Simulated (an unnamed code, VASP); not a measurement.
## Ge: VASP beside the unnamed code

Aim: how closely do two programs agree when they are given the same cell, functional and k mesh? The cell is taken from a series of runs on this material, whose earlier steps may have relaxed, scaled, displaced or heated it; both programs get it as it stands.

Method: plane waves, with VASP 6.6.1 beside it; PBEsol, in the unnamed code.

## Step 1: Starting point

The structure is cubic, space group Fd-3m (No. 227). The conventional cell has a = 5.658 Å, b = 5.658 Å, c = 5.658 Å, α = 90.00°, β = 90.00°, γ = 90.00°. Nearest to Ge lie 4 Ge at 2.45 Å.

## Step 2: unnamed code: relaxation of cell and atoms, PBEsol

The unnamed code runs on its PAW soft_1 files.

The relaxed volume is the usual yardstick between codes: in a stiff, nearly cubic crystal its relative difference is about their pressure difference at one cell divided by the bulk modulus.

input.yaml

```yaml
crystal:
  lattice:
    - [0.0, 5.658, 5.658]
    - [5.658, 0.0, 5.658]
    - [5.658, 5.658, 0.0]
  atoms:
    - { symbol: Ge, position: [0.25, 0.25, 0.25] }
    - { symbol: Ge, position: [0.375, 0.375, 0.375] }
    - { symbol: Ge, position: [0.25, 0.25, 0.75] }
    - { symbol: Ge, position: [0.375, 0.375, 0.875] }
    - { symbol: Ge, position: [0.25, 0.75, 0.25] }
    - { symbol: Ge, position: [0.375, 0.875, 0.375] }
    - { symbol: Ge, position: [0.25, 0.75, 0.75] }
    - { symbol: Ge, position: [0.375, 0.875, 0.875] }
    - { symbol: Ge, position: [0.75, 0.25, 0.25] }
    - { symbol: Ge, position: [0.875, 0.375, 0.375] }
    - { symbol: Ge, position: [0.75, 0.25, 0.75] }
    - { symbol: Ge, position: [0.875, 0.375, 0.875] }
    - { symbol: Ge, position: [0.75, 0.75, 0.25] }
    - { symbol: Ge, position: [0.875, 0.875, 0.375] }
    - { symbol: Ge, position: [0.75, 0.75, 0.75] }
    - { symbol: Ge, position: [0.875, 0.875, 0.875] }
kpoints:
  mp_grid: { grid: [4, 4, 4] }
scf:
  occupations: { method: fermi_dirac, width: 0.02 }
hamiltonian:
  xc: pbesol
  pseudopotentials: { kind: paw, paw: { folder: soft_1 }, xc_functional: pbe }
basis:
  ecutwfc: 600
output:
  forces: true
  stress: true
  write_density: true
  write_potential: true
  elf: true
  volumetric_format: npy
relax:
  f_tol: 0.005
  max_steps: 70
  cell: { stress_tol: 0.02, p_target: 0 }
```

Launch:

```console
$ dft run input.yaml --threads 4 --pin off --max-ram 10240MiB --backend cpu --events-out ev --progress --plain --runs-dir out
```

Numbers of over 12 decimals in the logs are rounded to 6 here.

The log of the run:

```text
Engine: dft, aarch64-unknown-linux-gnu
Pseudopotentials: kind: paw
Pseudopotential: Ge, paw, valence charge 14, recommended cutoff 420 eV (normal), soft_1/Ge.paw
Functional definition: PBEsol
  exchange = pbesol_x
  correlation = pbesol_c
Crystal: 16 atoms, lattice volume = 362.259 Å³
Basis set: ecut = 600 eV, 12039 PW (Γ), exchange–correlation on 128×128×128 points (8 copies of the dense FFT grid, shifted against one another)
Bands: 135, of which v1, the nominal top of the filled ones, is band 112 counted from 1 (111 counted from 0)
Symmetry: 384 space group operations
Space group: Fd-3m (ITA 227), of the structure as read, at distance tolerance 7.1e-5 Å
k-points: 8 of 64
Non-local potential: Ge, projectors of the file, l = 0: 2, l = 1: 2, l = 2: 3, l = 3: 1
PAW form: soft (Blöchl's): semilocal exchange-correlation on the pseudo side does not see the compensation charge
PAW frozen core: Ge, regenerated for the run's functional, and the local potential with it (the file was generated under x = pbe(κ = 0.804, μ = 0.219515), c = pbe(β = 0.066725))
PAW one-centre angular grid: Ge, 590 points (default); XC on 64 Gauss nodes
Initial density: superposition of atomic densities (chi_scale 0.1, normalization cell)
Initial wavefunctions: pseudopotential atomic-orbital guess
Functional: x = pbesol(κ = 0.804, μ = 0.123457), c = pbesol(β = 0.046)
SCF iter   1: F=—  HF=-68056.550435 eV  |F-HF|=—  |Δ(HF+E_count)|=         —  Δρ=3.55e-2  dr2=3.62e0  ethr=3.10e-3  ⟨swp⟩=6.0  Hψ=3632  notcnv=0
preconditioner: auto → Resta (q_TF=auto, 2.518 Å⁻¹)  ε∞=2.7  [insulator: Δε(μ)=0.207 eV  Ē_g=22.328 eV  σ=0.020 eV  W_gap=0.68  n_scr=112 (ndim 8)  ℏωp=29.2 eV  f_vac=0.000  D(μ)=1.07/eV (n_scr^D=0)  ε∞_Penn≈2.7]
SCF iter   2: F=—  HF=-68056.188731 eV  |F-HF|=—  |Δ(HF+E_count)|=   3.62e-1  Δρ=2.08e-2  dr2=1.33e0  ethr=1.62e-3  ⟨swp⟩=1.9  Hψ=1293  notcnv=0  defer=81
SCF iter   3: F=—  HF=-68055.968587 eV  |F-HF|=—  |Δ(HF+E_count)|=   2.20e-1  Δρ=1.75e-3  dr2=8.19e-3  ethr=5.92e-4  ⟨swp⟩=2.0  Hψ=1278  notcnv=0  defer=121
SCF iter   4: F=—  HF=-68055.967393 eV  |F-HF|=—  |Δ(HF+E_count)|=   1.19e-3  Δρ=1.12e-3  dr2=3.71e-3  ethr=3.65e-6  ⟨swp⟩=2.0  Hψ=1918  notcnv=0  defer=121
SCF iter   5: F=—  HF=-68055.970799 eV  |F-HF|=—  |Δ(HF+E_count)|=   3.41e-3  Δρ=2.20e-4  dr2=2.85e-4  ethr=1.66e-6  ⟨swp⟩=2.0  Hψ=1918  notcnv=0  defer=121
SCF iter   6: F=—  HF=-68055.971011 eV  |F-HF|=—  |Δ(HF+E_count)|=   2.11e-4  Δρ=4.29e-5  dr2=1.10e-5  ethr=1.27e-7  ⟨swp⟩=2.0  Hψ=1220  notcnv=0  defer=121
SCF iter   7: F=—  HF=-68055.971155 eV  |F-HF|=—  |Δ(HF+E_count)|=   1.44e-4  Δρ=4.66e-6  dr2=9.24e-8  ethr=4.46e-11  ⟨swp⟩=6.5  Hψ=6672  notcnv=0
SCF iter   8: F=-68055.971155 eV  HF=-68055.971155 eV  |F-HF|=1.00e-9  |Δ(HF+E_count)|=   2.64e-7  Δρ=4.00e-7  dr2=4.94e-10  ethr=4.13e-11  ⟨swp⟩=5.0  Hψ=5228  notcnv=0
SCF 1 converged in 8 iterations: F = -68055.971155 eV  dr2 = 4.94e-10
  greatest PAW one-centre occupation: 0.998 electrons in one spin orbital (limit 2), on the Ge atom at site 14 (counted from 0), in its partial waves of l = 2
relax step   1: F+E_penalty+E_count = -68055.97115483 eV  Δ(F+E_penalty+E_count) = +0.000e0 eV  max|allowed force component| = 3.636e-17 eV/Å  Δτ_max = 0.0000 Å  P = +0.640 GPa  Ω = 362.259 Å³  (8 SCF iters, dr2 threshold 1.00e-7 eV, accepted)
Crystal: 16 atoms, lattice volume = 365.273 Å³
Basis set: ecut = 600 eV, 12051 PW (Γ), exchange–correlation on 128×128×128 points (8 copies of the dense FFT grid, shifted against one another)
Initial density: handed on by an earlier stage of this run
Initial wavefunctions: those handed on with the density
iter 1 solved again at ethr=3.47e-7 eV; its pass at ethr=3.10e-3 eV (dr2=7.77e-4 eV) is discarded
SCF iter   1: F=—  HF=-68055.977941 eV  |F-HF|=—  |Δ(HF+E_count)|=         —  Δρ=3.92e-4  dr2=6.12e-4  ethr=3.47e-7  ⟨swp⟩=2.4  Hψ=4432  notcnv=0
preconditioner: auto → Resta (q_TF=auto, 2.515 Å⁻¹)  ε∞=2.7  [insulator: Δε(μ)=0.091 eV  Ē_g=22.428 eV  σ=0.020 eV  W_gap=0.62  n_scr=112 (ndim 8)  ℏωp=29.1 eV  f_vac=0.066  D(μ)=1.20/eV (n_scr^D=0)  ε∞_Penn≈2.7]
SCF iter   2: F=—  HF=-68055.977920 eV  |F-HF|=—  |Δ(HF+E_count)|=   2.03e-5  Δρ=2.31e-4  dr2=2.33e-4  ethr=2.73e-7  ⟨swp⟩=1.0  Hψ=1080  notcnv=0
SCF iter   3: F=—  HF=-68055.977922 eV  |F-HF|=—  |Δ(HF+E_count)|=   1.09e-6  Δρ=3.96e-5  dr2=4.21e-6  ethr=1.04e-7  ⟨swp⟩=2.0  Hψ=1336  notcnv=0
SCF iter   4: F=—  HF=-68055.977919 eV  |F-HF|=—  |Δ(HF+E_count)|=   2.77e-6  Δρ=2.05e-5  dr2=1.13e-6  ethr=4.57e-10  ⟨swp⟩=8.0  Hψ=8091  notcnv=0
SCF iter   5: F=-68055.977921 eV  HF=-68055.977921 eV  |F-HF|=3.93e-9  |Δ(HF+E_count)|=   1.93e-6  Δρ=3.78e-6  dr2=6.84e-8  ethr=4.57e-10  ⟨swp⟩=7.9  Hψ=6125  notcnv=0
SCF 2 converged in 5 iterations: F = -68055.977921 eV  dr2 = 6.84e-8
[...]
Fermi energy:    8.297326 eV
--- Per-component energies (eV) ---
  E_band       = -2453.802173
  E_kinetic    = 1484.773220
  E_local      = -36145.070583  (includes V_loc(G=0)·N_el)
  E_nonlocal   = 3511.749682
  E_hartree    = 17203.148269
  E_xc         = -1136.922320
  E_vxc        = -1041.848781  (∫ρ·V_xc dr)
  E_paw        = -31559.769423  (= ΣΔE_a)
  E_vpaw       = -4669.702388  (= ΣTr[D̂ρ^β])
  E_aug_tail   = 0.000014  (compensation charges beyond the density's cutoff)
  E_ewald      = -21428.572426
  E_core_change = 14.687004  (= ΣΔE_core)
  E_smearing   = -0.001500  (= −TS)
  E_closure    = 0.000000  (closes the sum)
  Σ components = -68055.978061   (vs F -68055.978061, Δ=0.00e0)
--- Forces (eV/Å), atoms counted from 1 ---
  atom   1  Ge     0.00000000     0.00000000    -0.00000000
  atom   2  Ge    -0.00000000    -0.00000000     0.00000000
  atom   3  Ge     0.00000000     0.00000000    -0.00000000
  atom   4  Ge     0.00000000    -0.00000000     0.00000000
  atom   5  Ge     0.00000000     0.00000000    -0.00000000
  atom   6  Ge     0.00000000    -0.00000000     0.00000000
  atom   7  Ge     0.00000000     0.00000000    -0.00000000
  atom   8  Ge     0.00000000    -0.00000000     0.00000000
  atom   9  Ge     0.00000000     0.00000000     0.00000000
  atom  10  Ge     0.00000000    -0.00000000     0.00000000
  atom  11  Ge     0.00000000     0.00000000    -0.00000000
  atom  12  Ge     0.00000000    -0.00000000     0.00000000
  atom  13  Ge     0.00000000     0.00000000    -0.00000000
  atom  14  Ge     0.00000000     0.00000000     0.00000000
  atom  15  Ge     0.00000000    -0.00000000    -0.00000000
  atom  16  Ge     0.00000000    -0.00000000     0.00000000
  max |Σ_I F_I| component: 3.53e-16 eV/Å
--- Stress (GPa, compression-positive) ---
       -0.000618      -0.000000      -0.000000
        0.000000      -0.000618       0.000000
       -0.000000      -0.000000      -0.000618
  P = ⅓ Tr σ = -0.0006 GPa (-0.006 kbar)
--- Band table (eV; the first three rows and the last of 8) ---
  k-point 0: bands = [... 108 lower, 6.8925, 8.1835, 8.2859, 8.2859, 8.2859, 8.3738, 8.3738, 8.3738, ... 19 higher]
  k-point 1: bands = [... 108 lower, 7.0260, 7.0260, 7.9531, 7.9531, 8.5035, 9.1082, 9.1082, 9.1082, ... 19 higher]
  k-point 2: bands = [... 108 lower, 7.4102, 7.4102, 7.4102, 7.4102, 8.8671, 8.8671, 9.6242, 9.6242, ... 19 higher]
  k-point 7: bands = [... 108 lower, 6.6773, 6.6773, 6.6773, 6.6773, 10.5879, 10.5879, 10.5879, 10.5879, ... 19 higher]
--- Relaxed structure (3 steps of the walk, 3 accepted, 1 SCFs on fresh bases) ---
  F+E_penalty+E_count = -68055.97806060 eV   max|allowed force component| = 4.498e-17 eV/Å   (the final SCF, on the basis selected at the relaxed cell)
  cell:  # Å, volume = 365.7092 Å³
    - [0, 5.675908, 5.675908]
    - [5.675908, 0, 5.675908]
    - [5.675908, 5.675908, 0]
  atoms:
    - { symbol: Ge, position: [0.25, 0.25, 0.25] }
    - { symbol: Ge, position: [0.375000, 0.375000, 0.375000] }
    - { symbol: Ge, position: [0.25, 0.25, 0.75] }
    - { symbol: Ge, position: [0.375000, 0.375000, 0.875] }
    - { symbol: Ge, position: [0.25, 0.75, 0.25] }
    - { symbol: Ge, position: [0.375000, 0.875, 0.375] }
    - { symbol: Ge, position: [0.250000, 0.750000, 0.75] }
    - { symbol: Ge, position: [0.375000, 0.875000, 0.875] }
    - { symbol: Ge, position: [0.75, 0.25, 0.25] }
    - { symbol: Ge, position: [0.875, 0.375000, 0.375] }
    - { symbol: Ge, position: [0.750000, 0.250000, 0.75] }
    - { symbol: Ge, position: [0.875000, 0.375000, 0.875] }
    - { symbol: Ge, position: [0.750000, 0.750000, 0.250000] }
    - { symbol: Ge, position: [0.875000, 0.875000, 0.375000] }
    - { symbol: Ge, position: [0.750000, 0.750000, 0.750000] }
    - { symbol: Ge, position: [0.875000, 0.875000, 0.875000] }
```

Together with any earlier pass of the relaxation (not shown), it took 44 s on 4 threads of Arm Neoverse V1, shared host.

The column dr2 measures how far the density is from self-consistency, as an energy; F and HF (Harris–Foulkes) agree once it is small.

(Continued in part 2 of 2.)

[Lines on the potential files, build, host, timing and source positions are cut from VASP's logs without a mark.]

[Logs are printed without paths, hosts, clocks, repeated set-up lines and the standing remarks that a program may print on its own settings, such as how far it seeks lower states.]

[Hosts, paths, dates, database ids (printed as entryN), source tags and the programs' standing remarks are cut or masked in the printed files.]

[VASP runs that did not converge can be left out without a line of their own.]
